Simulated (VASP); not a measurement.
# BiRh (F-43m) in VASP: further runs, part 2 of 2

VASP 6.6.1.

**3. Single point, PBE (23.98 Å³/atom)**

This run uses another cell than the first one, of 23.98 Å³/atom.

INCAR

```
SYSTEM = BiRh
PREC = Accurate ; ENCUT = 500
EDIFF = 1E-6 ; ISMEAR = 0
SIGMA = 0.05 ; LREAL = .False.
LASPH = .True. ; NELM = 120
ALGO = Normal ; ISIF = 2
LWAVE = .False. ; LCHARG = .False.
GGA = PE ; NBANDS = 22
GGA_COMPAT = .False.
```

KPOINTS

```
regular mesh
0
Gamma
  10 10 10
  0 0 0
```

POSCAR

```
BiRh
1.0
    0.0000000000      2.8838002815      2.8838002815
    2.8838002815      0.0000000000      2.8838002815
    2.8838002815      2.8838002815      0.0000000000
Rh Bi
1 1
Direct
    0.0000000000      0.0000000000      0.0000000000
    0.2500000000      0.2500000000      0.2500000000
```

Potentials or basis: VASP PAW PBE potentials, release 64 (Rh_pv, Bi_d).

Started as:

```console
$ cat potpaw_PBE.64/Rh_pv/POTCAR potpaw_PBE.64/Bi_d/POTCAR > POTCAR
$ mpirun -np 1 vasp_std > vasp.out
```

OUTCAR:

```text
SYSTEM = BiRh
   PREC = Accurate
   ENCUT = 500
   EDIFF = 1E-6
   ISMEAR = 0
   LREAL = .False.
   LASPH = .True.
   NELM = 120
   ISIF = 2
   GGA = PE

 ion  position               nearest neighbor table
   1  0.000  0.000  0.000-   2 2.50   2 2.50   2 2.50   2 2.50
   2  0.250  0.250  0.250-   1 2.50   1 2.50   1 2.50   1 2.50

  LATTYP: Found a face centered cubic cell.
 ALAT       =     5.7676005630

  Lattice vectors:

 A1 = (   0.0000000000,   2.8838002815,   2.8838002815)
 A2 = (   2.8838002815,   0.0000000000,   2.8838002815)
 A3 = (   2.8838002815,   2.8838002815,   0.0000000000)

Analysis of symmetry for initial positions (statically):
=====================================================================
 Subroutine PRICEL returns:
 Original cell was already a primitive cell.

 Routine SETGRP: Setting up the symmetry group for a
 face centered cubic supercell.

 Subroutine GETGRP returns: Found 24 space group operations
 (whereof 24 operations were pure point group operations)
 out of a pool of 48 trial point group operations.

The static configuration has the point symmetry T_d .

Analysis of symmetry for dynamics (positions and initial velocities):
=====================================================================
 Subroutine PRICEL returns:
 Original cell was already a primitive cell.

 Routine SETGRP: Setting up the symmetry group for a
 face centered cubic supercell.

 Subroutine GETGRP returns: Found 24 space group operations
 (whereof 24 operations were pure point group operations)
 out of a pool of 48 trial point group operations.

The dynamic configuration has the point symmetry T_d .

 Subroutine INISYM returns: Found 24 space group operations
 (whereof 24 operations are pure point group operations),
 and found     1 'primitive' translations

----------------------------------------------------------------------------------------

                                     Primitive cell

[... 101 lines left out ...]
   NELECT =      30.0000    total number of electrons
   NUPDOWN=      -1.0000    fix difference up-down
   EMIN   =  10.00;   EMAX   =-10.00  energy-range for DOS
   EFERMI =   0.00;   METHOD = LEGACY
   ISMEAR =     0;   SIGMA  =   0.05  broadening in eV -4-tet -1-fermi 0-gaus
   EFERMI_NEDOS =   21; number of points for ismear=-14 and -15
   IALGO  =     38    algorithm
   IMIX   =      4    mixing-type and parameters
     AMIX     =   0.40;   BMIX     =  1.00
     AMIX_MAG =   1.60;   BMIX_MAG =  1.00
  volume/ion in A,a.u.               =      23.98       161.84
  Fermi-wavevector in a.u.,A,eV,Ry     =   1.400039  2.645690 26.668897  1.960109
  Thomas-Fermi vector in A             =   2.523039
   LORBIT       =      0    0 simple, 1 ext, 2 COOP (PROOUT), +10 PAW based schemes
   GGA     = PE    functional components
   LHFCALC =     F    Hartree Fock is set to
   AEXX    =    0.0000 exact exchange contribution
   IVDW    =     0    specifies the selected vdW correction
   LEPSILON=     F    determine dielectric tensor
   LRPA    =     F    only Hartree local field effects (RPA)
 non-spin polarized calculation
 Gauss-broadening in eV      SIGMA  =   0.05
  energy-cutoff  :      500.00
  volume of cell :       47.97
 maximum number of plane-waves:      1243
 NGX is ok and might be reduce to    30
   NGX = 15   NGY = 15   NGZ = 15

 number of electron      29.9999996 magnetization

 Free energy of the ion-electron system (eV)
  ---------------------------------------------------
  ext. energy  EPLUGINS =         0.00000000
  ---------------------------------------------------
  free energy    TOTEN  =       -10.05675422 eV

  energy without entropy =      -10.05465676  energy(sigma->0) =      -10.05570549

 E-fermi :   7.9302     XC(G=0): -10.7840

 val. band max:        7.9226290627   @ k =  -0.3000   0.3000   0.1000
 cond. band min:       7.9421502739   @ k =   0.5000   0.4000   0.1000
 fundamental gap:      0.0195212112
 Fermi energy:         7.9301512301

 k-point     1 :       0.0000    0.0000    0.0000
  band No.  band energies     occupation
      1     -38.1718      2.00000
      2     -38.1718      2.00000
      3     -38.1718      2.00000
      4     -14.8894      2.00000
      5     -14.8894      2.00000
      6     -14.8894      2.00000
[... 589 lines left out ...]
     21      19.7081      0.00000
     22      21.1810      0.00000

 [... further k-points ...]
[... 5 lines left out ...]
  --------------------------------------------------------------------------------------
  -------------------------------------------------------------------------------------
  Total        5.7731757      5.7731757      5.7731757      0.0000000      0.0000000      0.0000000
  in kB      192.8411986    192.8411986    192.8411986      0.0000000      0.0000000      0.0000000
  external PRESSURE =     192.8411986 kB  Pullay stress =       0.0000000 kB

 VOLUME and BASIS-vectors are now :
 -----------------------------------------------------------------------------
  energy-cutoff  :      500.00
  volume of cell :       47.97
      direct lattice vectors                 reciprocal lattice vectors
     0.000000000  2.883800282  2.883800282    -0.173382326  0.173382326  0.173382326
     2.883800282  0.000000000  2.883800282     0.173382326 -0.173382326  0.173382326
     2.883800282  2.883800282  0.000000000     0.173382326  0.173382326 -0.173382326

 POSITION                                       TOTAL-FORCE (eV/Angst)
 -----------------------------------------------------------------------------------
      0.00000      0.00000      0.00000         0.000000      0.000000      0.000000
      1.44190      1.44190      1.44190        -0.000000     -0.000000     -0.000000
 -----------------------------------------------------------------------------------
    total drift:                                0.000001      0.000001      0.000001

  FREE ENERGIE OF THE ION-ELECTRON SYSTEM (eV)
  ---------------------------------------------------
  free  energy   TOTEN  =       -10.0567542231 eV

  energy  without entropy=      -10.0546567639  energy(sigma->0) =      -10.05570549
```

OSZICAR:

```text
N       E                     dE             d eps       ncg     rms          rms(c)
DAV:   1     0.323924207695E+03    0.32392E+03   -0.16788E+04  2132   0.163E+03
DAV:   2     0.874954811360E+01   -0.31517E+03   -0.30365E+03  2080   0.472E+02
DAV:   3    -0.964705993895E+01   -0.18397E+02   -0.18121E+02  2530   0.120E+02
DAV:   4    -0.101435547113E+02   -0.49649E+00   -0.49637E+00  2660   0.201E+01
DAV:   5    -0.101567595974E+02   -0.13205E-01   -0.13205E-01  2798   0.320E+00    0.644E+00
DAV:   6    -0.100858385614E+02    0.70921E-01   -0.68551E-02  2644   0.283E+00    0.398E+00
DAV:   7    -0.100641437762E+02    0.21695E-01   -0.11178E-01  2374   0.330E+00    0.638E-01
DAV:   8    -0.100565508730E+02    0.75929E-02   -0.30427E-02  2502   0.130E+00    0.121E-01
DAV:   9    -0.100566862697E+02   -0.13540E-03   -0.16165E-03  2478   0.438E-01    0.415E-02
DAV:  10    -0.100567585312E+02   -0.72262E-04   -0.14876E-04  2448   0.975E-02    0.166E-02
DAV:  11    -0.100567542798E+02    0.42513E-05   -0.33381E-05  2762   0.629E-02    0.322E-03
DAV:  12    -0.100567542231E+02    0.56729E-07   -0.15648E-06  2010   0.134E-02
   1 F= -.10056754E+02 E0= -.10055705E+02  d E =-.209746E-02
```

stdout:

```text
POSCAR found type information on POSCAR RhBi
 POSCAR found :  2 types and       2 ions
 scaLAPACK will be used
 LDA part: xc-table for (Slater+PW92), standard interpolation
 POSCAR, INCAR and KPOINTS ok, starting setup
 FFT: planning ... GRIDC
 FFT: planning ... GRID_SOFT
 FFT: planning ... GRID
 WAVECAR not read
 entering main loop
```

Wall time 83 s (1 thread of Intel Xeon 8259CL, shared host); peak memory 0.19 GiB.

Results:

- Free energy: -10.0568 eV
- Pressure: 19.3 GPa
- Band gap on the k mesh: zero (bands 15 and 16 overlap by 4.74 eV)

Levels at points of the mesh, in eV from the Fermi level:
```csv
k point,band 13,band 14,band 15,band 16,band 17,band 18
"(0.00, 0.00, 0.00)",-2.05,-2.05,3.79,5.36,5.36,5.36
"(0.50, 0.00, 0.00)",-1.99,-1.99,-1.59,2.87,2.87,4.95
"(0.50, 0.50, 0.00)",-2.18,-2.02,-0.96,-0.15,-0.15,5.02
```

Caveat: the cell stands under pressure; spin-orbit coupling is left out, which moves the levels of the heavy elements.

**4. Single point, PBE (26.86 Å³/atom)**

This run uses another cell than the first one, of 26.86 Å³/atom.

INCAR

```
PREC     = Accurate       # precision mode
ENCUT    = 500            # plane-wave cutoff, eV
EDIFF    = 1E-6           # SCF threshold, eV
ISMEAR   = 0              # smearing method
SIGMA    = 0.05           # smearing width, eV
LREAL    = F              # projectors in reciprocal space
LASPH    = T              # aspherical terms in the spheres
NELM     = 120            # most SCF steps
ALGO     = Normal         # electronic algorithm
ISIF     = 2              # what is computed and relaxed
LWAVE    = F              # write WAVECAR
LCHARG   = F              # write CHGCAR
GGA      = PE             # functional
NBANDS   = 22             # bands
GGA_COMPAT= F
```

KPOINTS

```
Automatic mesh
0
Gamma
  10 10 10
```

POSCAR

```
BiRh
1.0
    0.0000000000      2.9948231905      2.9948231905
    2.9948231905      0.0000000000      2.9948231905
    2.9948231905      2.9948231905      0.0000000000
Rh Bi
1 1
Direct
    0.0000000000      0.0000000000      0.0000000000
    0.2500000000      0.2500000000      0.2500000000
```

Started as:

```console
$ cat potpaw_PBE.64/Rh_pv/POTCAR potpaw_PBE.64/Bi_d/POTCAR > POTCAR
$ mpirun -np 1 vasp_std > vasp.out
```

It took 67 s on 1 thread of Intel Xeon 8259CL, shared host; peak memory 0.2 GiB.

Results (log left out):

| Property | Result |
| --- | --- |
| Free energy | -10.4671 eV |
| Pressure | 4.9 GPa |
| Band gap on the k mesh | zero (bands 15 and 16 overlap by 4.07 eV) |

Levels at points of the mesh, in eV from the Fermi level:
```csv
k point,band 12,band 13,band 14,band 15,band 16,band 17,band 18,band 19
"(0.00, 0.00, 0.00)",-3.40,-1.75,-1.75,3.26,4.62,4.62,4.62,7.18
"(0.50, 0.00, 0.00)",-3.13,-1.70,-1.70,-1.40,2.53,2.53,4.54,8.05
"(0.50, 0.50, 0.00)",-2.36,-1.83,-1.68,-0.91,-0.05,-0.05,4.62,5.55
```

Caveat: the cell stands under pressure; spin-orbit coupling is left out, which moves the levels of the heavy elements.

**5. Single point, PBE (26.87 Å³/atom)**

This run uses another cell than the first one, of 26.87 Å³/atom.

INCAR

```
SYSTEM = BiRh
PREC = Accurate
ENCUT = 500
EDIFF = 1E-6
ISMEAR = 0
SIGMA = 0.05
LREAL = .False.
LASPH = .True.
NELM = 120
ALGO = Normal
ISIF = 2
LWAVE = .False.
LCHARG = .True.
GGA = PE
LELF = .True.
LVHAR = .True.
NBANDS = 22
GGA_COMPAT = .False.
```

KPOINTS

```
regular mesh
0
Gamma
  10 10 10
  0 0 0
```

POSCAR

```
BiRh
1.0
    0.0000000000      2.9953448050      2.9953448050
    2.9953448050      0.0000000000      2.9953448050
    2.9953448050      2.9953448050      0.0000000000
Rh Bi
1 1
Direct
    0.0000000000      0.0000000000      0.0000000000
    0.2500000000      0.2500000000      0.2500000000
```

Started as:

```console
$ cat potpaw_PBE.64/Rh_pv/POTCAR potpaw_PBE.64/Bi_d/POTCAR > POTCAR
$ mpirun -np 1 vasp_std > vasp.out
```

Run time: 68 s. Hardware: 1 thread of Intel Xeon 8259CL, shared host; peak memory 0.2 GiB.

Results (log left out):

```yaml
Free_energy: -10.4679 eV
Pressure: 4.9 GPa
Band_gap_on_the_k_mesh: zero (bands 15 and 16 overlap by 4.07 eV)
```

Levels at points of the mesh, in eV from the Fermi level:
| k point | band 11 | band 12 | band 13 | band 14 | band 15 | band 16 | band 17 | band 18 | band 19 | band 20 |
| --- | --- | --- | --- | --- | --- | --- | --- | --- | --- | --- |
| (0.00, 0.00, 0.00) | -3.40 | -3.40 | -1.75 | -1.75 | 3.26 | 4.62 | 4.62 | 4.62 | 7.17 | 7.17 |
| (0.50, 0.00, 0.00) | -3.13 | -3.13 | -1.70 | -1.70 | -1.40 | 2.53 | 2.53 | 4.53 | 8.05 | 8.05 |
| (0.50, 0.50, 0.00) | -2.36 | -2.36 | -1.83 | -1.68 | -0.91 | -0.05 | -0.05 | 4.62 | 5.55 | 13.30 |

Caveat: the cell stands under pressure; spin-orbit coupling is left out, which moves the levels of the heavy elements.

**6. Single point, PBE (27.30 Å³/atom)**

This run uses another cell than the first one, of 27.30 Å³/atom.

INCAR, as its differences from that of step 5:

```diff
@@ -12,6 +12,4 @@
 LWAVE = .False.
-LCHARG = .True.
+LCHARG = .False.
 GGA = PE
-LELF = .True.
-LVHAR = .True.
 NBANDS = 22
```

KPOINTS is that of step 5.

POSCAR

```
BiRh
1.0
    0.0000000000      3.0111100681      3.0111100681
    3.0111100681      0.0000000000      3.0111100681
    3.0111100681      3.0111100681      0.0000000000
Rh Bi
1 1
Direct
    0.0000000000      0.0000000000      0.0000000000
    0.2500000000      0.2500000000      0.2500000000
```

Potentials or basis: VASP PAW PBE potentials, release 64 (Rh_pv, Bi_d).

Started as:

```console
$ cat potpaw_PBE.64/Rh_pv/POTCAR potpaw_PBE.64/Bi_d/POTCAR > POTCAR
$ mpirun -np 1 vasp_std > vasp.out
```

Run time: 67 s. Hardware: 1 thread of Intel Xeon 8259CL, shared host; peak memory 0.2 GiB.

Results (log left out):

* Free energy: -10.4903 eV
* Pressure: 3.4 GPa
* Band gap on the k mesh: zero (bands 15 and 16 overlap by 3.98 eV)

Levels at points of the mesh, in eV from the Fermi level:
```tsv
k point	band 11	band 12	band 13	band 14	band 15	band 16	band 17	band 18	band 19	band 20
(0.00, 0.00, 0.00)	-3.33	-3.33	-1.71	-1.71	3.18	4.52	4.52	4.52	7.12	7.12
(0.50, 0.00, 0.00)	-3.07	-3.07	-1.66	-1.66	-1.37	2.48	2.48	4.47	7.98	7.98
(0.50, 0.50, 0.00)	-2.32	-2.32	-1.78	-1.64	-0.90	-0.04	-0.04	4.57	5.50	13.17
```

Caveat: the cell stands under pressure; spin-orbit coupling is left out, which moves the levels of the heavy elements.

**7. Overview**

| cell | gap on the mesh (eV) | pressure (GPa) |
| --- | --- | --- |
| a = 3.927 Å, angles 60.0°, 2 atoms | none | 42.5 |
| a = 4.078 Å, angles 60.0°, 2 atoms | none | 19.3 |
| a = 4.235 Å, angles 60.0°, 2 atoms | none | 4.9 |
| a = 4.236 Å, angles 60.0°, 2 atoms | none | 4.9 |
| a = 4.258 Å, angles 60.0°, 2 atoms | none | 3.4 |

Alike in all rows: task single point; level PBE; potentials or basis VASP PAW PBE potentials, release 64 (Rh_pv, Bi_d); no spin polarisation; k mesh 10 × 10 × 10; cutoff (eV) 500; smearing gaussian 0.05 eV.

Caveats: the cell stands under pressure; spin-orbit coupling is left out, which moves the levels of the heavy elements.

Total energies depend on the potentials used, so only differences within one code and one set of settings carry meaning.

The gap in the log of VASP goes by the Fermi energy; the results here count the filled bands.